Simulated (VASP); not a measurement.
A cell of Ir (fcc) near equilibrium:

```xyz
1
Lattice="0.0000 1.9361 1.9361 1.9361 0.0000 1.9361 1.9361 1.9361 0.0000" Properties=species:S:1:pos:R:3 pbc="T T T"
Ir     0.0000     0.0000     0.0000
```

Computed with PBE GGA, VASP's PBE PAW potentials (set 64) (plane waves; VASP).

```
run               ΔE (meV/atom)    σxx    σyy    σzz  largest shear component, with its sign (GPa)  largest force (eV/Å)
----------------  -------------  -----  -----  -----  --------------------------------------------  --------------------
as it is                    0.0   0.25   0.25   0.25                                          0.00                 0.000
after one change           32.9  18.60  18.60  10.90                                          0.00                 0.000
```
Stress is in GPa, positive when the cell is compressed.

### Question
Which change was made?
A) biaxial strain of -2.0 % in the xy plane
B) biaxial strain of -2.0 % in the xz plane
C) isotropic strain of +1.0 %
D) uniaxial strain of +2.0 % along x

### Answer
A, biaxial strain of -2.0 % in the xy plane

The compound is Ir in the fcc structure.
